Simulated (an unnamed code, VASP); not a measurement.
# Cross-check of SnF2 (1T-SnF2, 2 layers, AA' stacking) between VASP and the unnamed code

One calculation is typed for both programs; each brings its own data sets. How far apart do they land? The structure shown is the end of the unnamed-code relaxation below.

Calculated with the unnamed code; plane waves, with VASP 6.6.1 beside it; PBE with D3(BJ).

## (1) Starting point

The cell holds 6 atoms: 4 F and 2 Sn. Its edges and angles: a = 3.950 Å, b = 3.950 Å, c = 24.850 Å, α = 90.0°, β = 90.0°, γ = 120.0°. Vacuum lies along c.

## (2) the unnamed code: relaxation, PBE with D3(BJ)

The unnamed code runs on its default PAW (the set named soft_2) files.

This run makes the geometry at which the two programs are then compared.

input.yaml reads:

```yaml
crystal:
  lattice:
    - [2.658653, 0.0, 0.0]
    - [-1.3293265, 2.3024610378, 0.0]
    - [0.0, 0.0, 24.8499274576]
  atoms:
    - { symbol: F, position: [0.6666666667, 0.3333333333, 0.3420533124] }
    - { symbol: Sn, position: [0.0, 0.0, 0.3878273641] }
    - { symbol: F, position: [0.3333333333, 0.6666666667, 0.4336014158] }
    - { symbol: F, position: [0.6666666667, 0.3333333333, 0.5663985842] }
    - { symbol: Sn, position: [0.3333333333, 0.6666666667, 0.6121726359] }
    - { symbol: F, position: [0.0, 0.0, 0.6579466876] }
kpoints:
  mp_grid: { grid: [12, 12, 1] }
hamiltonian:
  xc: pbe
  dispersion: d3bj
scf:
  occupations: { method: fermi_dirac, width: 0.05 }
  convergence: { dr2_threshold: 1.0e-08 }
efield:
  axis: 3
  dipole_correction: true
  ramp_position: 0.97
  ramp_width: 0.04
relax:
  f_tol: 0.01
  cell: { fix: [c, alpha, beta] }
output:
  write_potential: true
  write_density: true
  volumetric_format: npy
```

Started as:

```bash
$ dft run input.yaml --threads 4 --pin off --max-ram 8192MiB --backend cpu --events-out ev --progress --plain --runs-dir out
```

Numbers of over 12 decimals in the logs are rounded to 6 here.

The program printed:

```text
Warning: relax.cell: scf.convergence.dr2_threshold = 1e-8 eV is looser than the 6e-10 eV advised for a relaxation that steers and ends on the stress (1e-10 eV for each atom of the cell: 6). What an SCF threshold leaves in a stress goes as its square root, and in the free energy as the threshold itself, and one threshold admits the most on a small cell: [figures from the program's tests cut] Set scf.convergence.dr2_threshold to 6e-10 eV or tighter. The threshold is an SCF's pass mark: one that does not reach it within its budget of iterations ends unconverged, or closes short of it on a stop that the run arms, and scf.convergence.dr2_threshold's page says what that costs each kind of run
Engine: dft, aarch64-unknown-linux-gnu
Pseudopotentials: kind: paw
Pseudopotential: F, paw, valence charge 7, recommended cutoff 420 eV (normal), F.paw
Pseudopotential: Sn, paw, valence charge 14, recommended cutoff 420 eV (normal), Sn.paw
Functional definition: PBE
  parameter kappa = 0.804
  parameter beta = 0.066725
  exchange = pbe_x(kappa = kappa, mu = beta*pi^2/3)
  correlation = pbe_c(beta = beta)
Crystal: 6 atoms, lattice volume = 152.117 Å³
Basis set: ecut = 420 eV, 3053 PW (Γ), exchange–correlation on 36×36×360 points (8 copies of the dense FFT grid, shifted against one another)
Bands: 34, of which v1, the nominal top of the filled ones, is band 28 counted from 1 (27 counted from 0)
Symmetry: 6 space group operations
Space group: P3m1 (ITA 156), of the structure as read, at distance tolerance 5.3e-5 Å
k-points: 19 of 144 (time reversal used)
Non-local potential: F, projectors of the file, l = 0: 2, l = 1: 2, l = 2: 1
Non-local potential: Sn, projectors of the file, l = 0: 2, l = 1: 2, l = 2: 2, l = 3: 2
PAW form: soft (Blöchl's): semilocal exchange-correlation on the pseudo side does not see the compensation charge
PAW one-centre angular grid: F, 110 points (default); XC on 64 Gauss nodes
PAW one-centre angular grid: Sn, 590 points (default); XC on 64 Gauss nodes
Initial density: superposition of atomic densities (neutral atoms: chi_scale 0, normalization atom), corrected by the library's trained network
Initial wavefunctions: pseudopotential atomic-orbital guess
Functional: x = pbe(κ = 0.804, μ = 0.219515), c = pbe(β = 0.066725)
SCF iter   1: F=—  HF=-15260.792362 eV  |F-HF|=—  |Δ(HF+E_count)|=         —  Δρ=1.34e-2  dr2=1.76e0  ethr=1.77e-3  p=-0.003 e·Å  D=-3.49e-3 V/Å  ΔV_dip=0.09 eV  dr2_dipole=5.46e-2  V_vac-E_F(+/−)=-0.04/-0.12 eV  ⟨swp⟩=11.6  Hψ=4300  notcnv=0
efield: sawtooth ramp at fractional position 0.9700 (set: `efield.ramp_position`, or a place that a band, a saddle search or an elastic batch's reference lends), width 0.0400; the density the first Hamiltonian is built on has a dipole p = -0.003 e·Å; the dipole correction subtracts the counter field D = -3.49e-3 V/Å, which shifts the + side's vacuum level by +0.09 eV against the − side's; the planar-averaged density in the ramp window peaks in size at 4.2e-5 e/Å³
preconditioner: auto → LDOS  [insulator: Δε(μ)=0.150 eV  Ē_g=21.737 eV  σ=0.050 eV  W_gap=0.63  n_scr=18 (ndim 8)  ℏωp=22.5 eV  f_vac=0.623  D(μ)=0.96/eV (n_scr^D=8)  ε∞_Penn≈2.1  β→1.0]
SCF iter   2: F=—  HF=-15260.685711 eV  |F-HF|=—  |Δ(HF+E_count)|=   1.07e-1  Δρ=1.09e-2  dr2=4.73e-1  ethr=1.77e-3  p=-0.002 e·Å  D=-2.74e-3 V/Å  ΔV_dip=0.07 eV  dr2_dipole=1.14e-1  V_vac-E_F(+/−)=0.94/0.87 eV  ⟨swp⟩=4.9  Hψ=1645  notcnv=0  defer=12
SCF iter   3: F=—  HF=-15260.672574 eV  |F-HF|=—  |Δ(HF+E_count)|=   1.31e-2  Δρ=4.37e-3  dr2=1.64e-1  ethr=8.45e-4  p=0.037 e·Å  D=4.36e-2 V/Å  ΔV_dip=-1.08 eV  dr2_dipole=9.77e-3  V_vac-E_F(+/−)=3.14/4.23 eV  ⟨swp⟩=4.5  Hψ=1647  notcnv=0  defer=12
SCF iter   4: F=—  HF=-15260.639055 eV  |F-HF|=—  |Δ(HF+E_count)|=   3.35e-2  Δρ=8.15e-4  dr2=1.08e-2  ethr=2.94e-4  p=0.013 e·Å  D=1.56e-2 V/Å  ΔV_dip=-0.39 eV  dr2_dipole=1.70e-3  V_vac-E_F(+/−)=2.19/2.58 eV  ⟨swp⟩=4.5  Hψ=1312  notcnv=0  defer=14
SCF iter   5: F=—  HF=-15260.637061 eV  |F-HF|=—  |Δ(HF+E_count)|=   1.99e-3  Δρ=4.00e-4  dr2=2.99e-3  ethr=1.93e-5  p=0.007 e·Å  D=7.86e-3 V/Å  ΔV_dip=-0.20 eV  dr2_dipole=5.02e-4  V_vac-E_F(+/−)=1.86/2.05 eV  ⟨swp⟩=3.2  Hψ=1064  notcnv=0  defer=12
SCF iter   6: F=—  HF=-15260.637320 eV  |F-HF|=—  |Δ(HF+E_count)|=   2.59e-4  Δρ=2.83e-4  dr2=9.14e-5  ethr=5.35e-6  p=-0.000 e·Å  D=-9.89e-5 V/Å  ΔV_dip=0.00 eV  dr2_dipole=1.65e-6  V_vac-E_F(+/−)=1.48/1.48 eV  ⟨swp⟩=3.1  Hψ=852  notcnv=0  defer=12
[...]
SCF iter   2: F=—  HF=-15284.022331 eV  |F-HF|=—  |Δ(HF+E_count)|=   5.55e-4  Δρ=1.36e-4  dr2=1.88e-5  ethr=8.67e-8  p=-0.041 e·Å  D=-2.21e-2 V/Å  ΔV_dip=0.55 eV  dr2_dipole=5.92e-9  V_vac-E_F(+/−)=5.03/4.48 eV  ⟨swp⟩=2.0  Hψ=1202  notcnv=0
SCF iter   3: F=—  HF=-15284.022525 eV  |F-HF|=—  |Δ(HF+E_count)|=   1.94e-4  Δρ=7.35e-5  dr2=2.65e-6  ethr=3.36e-8  p=-0.041 e·Å  D=-2.22e-2 V/Å  ΔV_dip=0.55 eV  dr2_dipole=6.85e-9  V_vac-E_F(+/−)=5.03/4.48 eV  ⟨swp⟩=2.0  Hψ=876  notcnv=0
SCF iter   4: F=—  HF=-15284.022645 eV  |F-HF|=—  |Δ(HF+E_count)|=   1.20e-4  Δρ=5.94e-6  dr2=9.26e-8  ethr=4.74e-9  p=-0.041 e·Å  D=-2.21e-2 V/Å  ΔV_dip=0.55 eV  dr2_dipole=9.75e-9  V_vac-E_F(+/−)=5.03/4.48 eV  ⟨swp⟩=2.0  Hψ=1230  notcnv=0
SCF iter   5: F=—  HF=-15284.022645 eV  |F-HF|=—  |Δ(HF+E_count)|=   3.52e-7  Δρ=3.37e-6  dr2=2.52e-8  ethr=1.65e-10  p=-0.041 e·Å  D=-2.22e-2 V/Å  ΔV_dip=0.55 eV  dr2_dipole=1.93e-9  V_vac-E_F(+/−)=5.03/4.48 eV  ⟨swp⟩=2.0  Hψ=1007  notcnv=0
iter 6 met the thresholds in force, and the SCF goes on: an eigenvalue changes by 6.04 meV, over its tolerance of 3.16 meV (output.eigenvalues, Limitations)
SCF iter   6: F=-15284.022645 eV  HF=-15284.022645 eV  |F-HF|=9.21e-8  |Δ(HF+E_count)|=   1.79e-7  Δρ=1.36e-6  dr2=5.35e-9  ethr=1.79e-11  p=-0.041 e·Å  D=-2.22e-2 V/Å  ΔV_dip=0.55 eV  dr2_dipole=3.28e-10  V_vac-E_F(+/−)=5.03/4.48 eV  ⟨swp⟩=11.2  Hψ=4540  notcnv=0
SCF iter   7: F=-15284.022645 eV  HF=-15284.022645 eV  |F-HF|=1.26e-9  |Δ(HF+E_count)|=   9.39e-8  Δρ=3.14e-7  dr2=2.58e-10  ethr=9.55e-12  p=-0.041 e·Å  D=-2.22e-2 V/Å  ΔV_dip=0.55 eV  dr2_dipole=1.51e-11  V_vac-E_F(+/−)=5.03/4.48 eV  ⟨swp⟩=6.4  Hψ=4024  notcnv=0
SCF 31 converged in 7 iterations: F = -15284.022645 eV  dr2 = 2.58e-10
relax step  31: F+E_penalty+E_count = -15284.02264537 eV  Δ(F+E_penalty+E_count) = -2.006e-2 eV  max|allowed force component| = 2.269e-3 eV/Å  Δτ_max = 0.0000 Å  P = +0.032 GPa  Ω = 335.770 Å³  fix = [c, alpha, beta]  reactions: c -0.003 GPa  stress off target by 4.93e-2 GPa on what of the cell is left free  SCF on the basis re-selected at this cell (its energy is not comparable with the rows above)  (7 SCF iters)
basis re-selected at this cell: Δ(F+E_penalty+E_count) = -2.006e-2 eV, ΔP = +0.026 GPa vs the last step (what re-selecting the basis moved, of the pressure what is left beyond the Pulay correction that the steps carried, after the strain that the cell walked since its last selection, with what the two solves' SCF thresholds leave and, on support functions, any second-order correction that the steps lacked; it is no m [...]
WARN: The output density's exchange-correlation potential varies sharply where the density is thin. Do not read a vacuum level from v_tot or v_xc, or from such a field of the output density. On a cell that repeats whose density bears no net charge and no dipole along the vacuum's axis use v_es (v_loc + v_h of the components); under efield.dipole_correction with no amplitude use v_es + v_field, which holds any externa [...]
SCF converged after 7 iterations
an eigenvalue changed by more than its tolerance at an iteration that met the thresholds in force, so the SCF went on 1 time: the last check found none over its tolerance
Free energy (F): -15284.022645 eV
Harris-Foulkes:  -15284.022645 eV  (|F-HF|=1.26e-9)
Internal energy: -15284.022645 eV  (E = F + TS)
E sigma→0 (E₀):  -15284.022645 eV
Fermi energy:    -1.240447 eV
Dipole field:    D = -0.022151 V/Å  (p = -0.041102 e·Å, saw-weighted, corrected)
Work function:   Φ+ = 5.0304 eV   Φ− = 4.4800 eV
Levels:          The Fermi level and band energies are counted from a zero that moves with the ramp; work functions are not
--- Per-component energies (eV) ---
  E_band       = -823.903120
  E_kinetic    = 1191.549805
  E_local      = -50456.311173  (includes V_loc(G=0)·N_el)
  E_nonlocal   = 226.381086
  E_hartree    = 24884.653016
  E_xc         = -1086.713632
  E_vxc        = -602.457040  (∫ρ·V_xc dr)
  E_paw        = -9060.946218  (= ΣΔE_a)
  E_vpaw       = -952.694772  (= ΣTr[D̂ρ^β])
  E_aug_tail   = 0.008183  (compensation charges beyond the density's cutoff)
  E_efield     = 0.000455  (sawtooth field / dipole correction)
  E_vefield    = 0.315729  (∫n·V_field dr)
  E_ewald      = 19017.977703
  E_disp       = -0.621870  (pairwise vdW)
  E_smearing   = -0.000000  (= −TS)
  E_closure    = -0.000000  (closes the sum)
  Σ components = -15284.022645   (vs F -15284.022645, Δ=0.00e0)
--- Forces (eV/Å), atoms counted from 1 ---
  atom   1  F     -0.00000000     0.00000000     0.00066885
  atom   2  Sn     0.00000000    -0.00000000     0.00103597
  atom   3  F      0.00000000    -0.00000000    -0.00050641
  atom   4  F      0.00000000    -0.00000000    -0.00226864
  atom   5  Sn     0.00000000    -0.00000000     0.00136663
  atom   6  F     -0.00000000     0.00000000    -0.00029692
  max |Σ_I F_I| component: 5.28e-7 eV/Å
--- Stress (GPa, compression-positive) ---
        0.049343       0.000000       0.000000
        0.000000       0.049343      -0.000000
        0.000000      -0.000000      -0.003246
  P = ⅓ Tr σ = 0.0318 GPa (0.318 kbar)
--- Band table (eV; the first three rows and the last of 19) ---
  k-point 0: bands = [... 24 lower, -5.6781, -5.3156, -4.9710, -3.8803, -0.2778, 1.1028, 3.0832, 3.4378, ... 2 higher]
  k-point 1: bands = [... 24 lower, -5.5544, -5.2163, -4.8574, -3.8052, -0.2054, 1.1489, 3.1096, 3.3069, ... 2 higher]
  k-point 2: bands = [... 24 lower, -5.4395, -5.0937, -4.4923, -3.5802, -0.0085, 1.2703, 2.7996, 3.2592, ... 2 higher]
  k-point 18: bands = [... 24 lower, -5.0428, -5.0173, -2.9884, -2.2548, 1.3454, 2.0789, 2.4526, 3.0064, ... 2 higher]
--- Relaxed structure (27 steps of the walk, 27 accepted, 4 SCFs on fresh bases) ---
  F+E_penalty+E_count = -15284.02264537 eV   max|allowed force component| = 2.269e-3 eV/Å   (the final SCF, on the basis selected at the relaxed cell)
  cell:  # Å, volume = 335.7695 Å³
    - [3.949960, 0, 0]
    - [-1.974980, 3.420766, 0]
    - [0, 0, 24.8499274576]
  atoms:
    - { symbol: F, position: [0.666667, 0.333333, 0.391502] }
    - { symbol: Sn, position: [4.8876600297071046e-17, 0, 0.428618] }
    - { symbol: F, position: [0.333333, 0.666667, 0.465642] }
    - { symbol: F, position: [0.666667, 0.333333, 0.533277] }
    - { symbol: Sn, position: [0.333333, 0.666667, 0.573088] }
    - { symbol: F, position: [-5.999919665847693e-17, 0, 0.607874] }
```

The job ended after 2.1 min (4 threads of Arm Neoverse V1, shared host; peak memory 0.7 GiB).

In the SCF lines HF is the Harris–Foulkes energy and dr2 the Hartree energy of the density residual, in eV; the loop may stop once dr2 is under the threshold and the program's other checks hold. Hψ counts applications of the Hamiltonian.

(Part 1 of 2 ends here.)

[Lines on the potential files, build, host, timing and source positions are cut from VASP's logs without a mark.]

[Logs are printed without paths, hosts, clocks, repeated set-up lines and the standing remarks that a program may print on its own settings, such as how far it seeks lower states.]

[Hosts, paths, dates, database ids (printed as entryN), source tags and the programs' standing remarks are cut or masked in the printed files.]

[VASP runs that did not converge can be left out without a line of their own.]
